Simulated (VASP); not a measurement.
Method: SCAN meta-GGA, VASP's PBE PAW potentials (set 64) (plane waves; VASP 6.6.1).

Input for VASP

**INCAR**
```
ISIF  =  2   ! forces and stress, cell fixed
LORBIT  =  11
LMAXMIX  =  6   ! l cut-off of mixed one-centre charges
SYSTEM  =  YbS
METAGGA  =  SCAN
LWAVE  =  .False.
LMIXTAU  =  .True.
ISMEAR  =  -5   ! tetrahedra, Bloechl
LCHARG  =  .False.
LREAL  =  .False.   ! projection in real space or not
LASPH  =  .True.
NEDOS  =  601
ALGO  =  Normal   ! blocked Davidson
PREC  =  Accurate
ENCUT  =  400   ! plane-wave cut-off (eV)
EDIFF  =  1E-7
NELM  =  100
```

File KPOINTS:
```
Automatic mesh
0
Gamma
9 9 9
0 0 0
```

**KPOINTS_OPT**
```
k-points along high-symmetry lines
10
Line-mode
Reciprocal
  0.000000   0.000000   0.000000 ! GAMMA
  0.500000   0.000000   0.500000 ! X

  0.500000   0.000000   0.500000 ! X
  0.625000   0.250000   0.625000 ! U

  0.375000   0.375000   0.750000 ! K
  0.000000   0.000000   0.000000 ! GAMMA

  0.000000   0.000000   0.000000 ! GAMMA
  0.500000   0.500000   0.500000 ! L

  0.500000   0.500000   0.500000 ! L
  0.500000   0.250000   0.750000 ! W

  0.500000   0.250000   0.750000 ! W
  0.500000   0.000000   0.500000 ! X
```

### POSCAR
```
YbS
1
    0.0000000000     2.7874270572     2.7874270572
    2.7874270572     0.0000000000     2.7874270572
    2.7874270572     2.7874270572     0.0000000000
Yb S
1 1
Direct
  0.5000000000   0.5000000000   0.5000000000
  0.0000000000   0.0000000000   0.0000000000
```

POTCAR, in this order: Yb_2 S (PBE.64 set). Program: vasp_std.

The run wrote:

**OUTCAR**
```
 ion  position               nearest neighbor table
   1  0.500  0.500  0.500-   2 2.79   2 2.79   2 2.79   2 2.79   2 2.79   2 2.79
   2  0.000  0.000  0.000-   1 2.79   1 2.79   1 2.79   1 2.79   1 2.79   1 2.79
  LATTYP: Found a face centered cubic cell.
 ALAT       =     5.5748541144
 Subroutine PRICEL returns:
 Original cell was already a primitive cell.
 Subroutine GETGRP returns: Found 48 space group operations
The static configuration has the point symmetry O_h .
The dynamic configuration has the point symmetry O_h .
 Subroutine INISYM returns: Found 48 space group operations
 Subroutine IBZKPT returns following result:
 Found     35 irreducible k-points:

 Following reciprocal coordinates:
            Coordinates               Weight
  0.000000  0.000000  0.000000      1.000000
  0.111111  0.000000  0.000000      8.000000
  0.222222  0.000000  0.000000      8.000000
  0.333333  0.000000  0.000000      8.000000
  0.444444  0.000000  0.000000      8.000000
  0.111111  0.111111  0.000000      6.000000
  0.222222  0.111111  0.000000     24.000000
  0.333333  0.111111  0.000000     24.000000
  0.444444  0.111111  0.000000     24.000000
 -0.444444  0.111111  0.000000     24.000000
 -0.333333  0.111111  0.000000     24.000000
 -0.222222  0.111111  0.000000     24.000000
 -0.111111  0.111111  0.000000     12.000000
  0.222222  0.222222  0.000000      6.000000
  0.333333  0.222222  0.000000     24.000000
  0.444444  0.222222  0.000000     24.000000
 -0.444444  0.222222  0.000000     24.000000
 -0.333333  0.222222  0.000000     24.000000
 -0.222222  0.222222  0.000000     12.000000
  0.333333  0.333333  0.000000      6.000000
  0.444444  0.333333  0.000000     24.000000
 -0.444444  0.333333  0.000000     24.000000
 -0.333333  0.333333  0.000000     12.000000
  0.444444  0.444444  0.000000      6.000000
...
```

### OSZICAR
```
       N       E                     dE             d eps       ncg     rms          rms(c)
DAV:   1    -0.201204305857E+02   -0.20120E+02   -0.59334E+03   770   0.999E+02
DAV:   2    -0.643746208569E+02   -0.44254E+02   -0.42195E+02   952   0.186E+02
DAV:   3    -0.663547911685E+02   -0.19802E+01   -0.19734E+01   969   0.306E+01
DAV:   4    -0.663752883639E+02   -0.20497E-01   -0.20487E-01   983   0.345E+00
DAV:   5    -0.663755111918E+02   -0.22283E-03   -0.22282E-03   986   0.373E-01    0.168E+01
DAV:   6    -0.651007609733E+02    0.12748E+01   -0.17497E+00   887   0.123E+01    0.107E+01
DAV:   7    -0.653634524757E+02   -0.26269E+00   -0.28409E-01   827   0.553E+00    0.284E+00
DAV:   8    -0.653678538180E+02   -0.44013E-02   -0.28940E-01   830   0.592E+00    0.119E+00
DAV:   9    -0.652381253791E+02    0.12973E+00   -0.25566E-01   857   0.458E+00    0.109E+00
DAV:  10    -0.653705095902E+02   -0.13238E+00   -0.77983E-02   839   0.273E+00    0.345E-01
DAV:  11    -0.653649922045E+02    0.55174E-02   -0.18784E-02   842   0.103E+00    0.833E-01
DAV:  12    -0.653680825843E+02   -0.30904E-02   -0.25772E-02   890   0.125E+00    0.805E-02
DAV:  13    -0.653683618096E+02   -0.27923E-03   -0.85024E-04   815   0.376E-01    0.578E-02
DAV:  14    -0.653683967206E+02   -0.34911E-04   -0.83435E-05   872   0.923E-02    0.203E-02
DAV:  15    -0.653684945873E+02   -0.97867E-04   -0.25737E-05   815   0.625E-02    0.169E-02
DAV:  16    -0.653684350647E+02    0.59523E-04   -0.14736E-05   797   0.510E-02    0.120E-02
DAV:  17    -0.653684820567E+02   -0.46992E-04   -0.62755E-06   845   0.266E-02    0.271E-03
DAV:  18    -0.653684778737E+02    0.41831E-05   -0.25395E-07   984   0.475E-03    0.879E-04
DAV:  19    -0.653684777066E+02    0.16701E-06   -0.50362E-09   493   0.832E-04    0.750E-04
DAV:  20    -0.653684798345E+02   -0.21279E-05   -0.24238E-08   514   0.193E-03    0.241E-04
DAV:  21    -0.653684793995E+02    0.43506E-06   -0.43496E-09   457   0.873E-04    0.550E-05
DAV:  22    -0.653684794251E+02   -0.25673E-07   -0.33686E-10   430   0.211E-04
   1 F= -.65368479E+02 E0= -.65368479E+02  d E =0.000000E+00
       N       E                     dE             ncg
       N       E                     dE             ncg
```

**OUTCAR**
```
------------------------ aborting loop because EDIFF is reached ----------------------------------------
  FORCE on cell =-STRESS in cart. coord.  units (eV):
  Direction    XX          YY          ZZ          XY          YZ          ZX
  --------------------------------------------------------------------------------------
  Total       -0.0060103     -0.0060103     -0.0060103     -0.0000000     -0.0000000      0.0000000
  in kB       -0.2223129     -0.2223129     -0.2223129     -0.0000000     -0.0000000      0.0000000
  external PRESSURE =      -0.2223129 kB  Pullay stress =       0.0000000 kB
  volume of cell :       43.32
      direct lattice vectors                 reciprocal lattice vectors
     0.000000000  2.787427057  2.787427057    -0.179376891  0.179376891  0.179376891
     2.787427057  0.000000000  2.787427057     0.179376891 -0.179376891  0.179376891
     2.787427057  2.787427057  0.000000000     0.179376891  0.179376891 -0.179376891
 POSITION                                       TOTAL-FORCE (eV/Angst)
 -----------------------------------------------------------------------------------
      2.78743      2.78743      2.78743         0.000000      0.000000      0.000000
      0.00000      0.00000      0.00000        -0.000000     -0.000000     -0.000000
 -----------------------------------------------------------------------------------
    total drift:                                0.000000      0.000000      0.000000
  FREE ENERGIE OF THE ION-ELECTRON SYSTEM (eV)
  ---------------------------------------------------
  free  energy   TOTEN  =       -65.3684794251 eV

  energy  without entropy=      -65.3684794251  energy(sigma->0) =      -65.36847943

 total charge

# of ion       s       p       d       tot
------------------------------------------
    1        0.284   6.587   0.679   7.550
    2        1.308   2.529   0.000   3.837
--------------------------------------------------
tot          1.592   9.116   0.679  11.387
```
(Selected blocks of OUTCAR.)

The 4f electrons are frozen in the core of the lanthanide potential, so the 4f levels, which can set the real gap, are missing. Divalent Yb has a filled 4f shell and so no 4f moment.

The structure comes from a measured YbS entry (Fm-3m) of the Crystallography Open Database, whose conditions weren't checked. It was relaxed first, which changed the volume by -5 %.
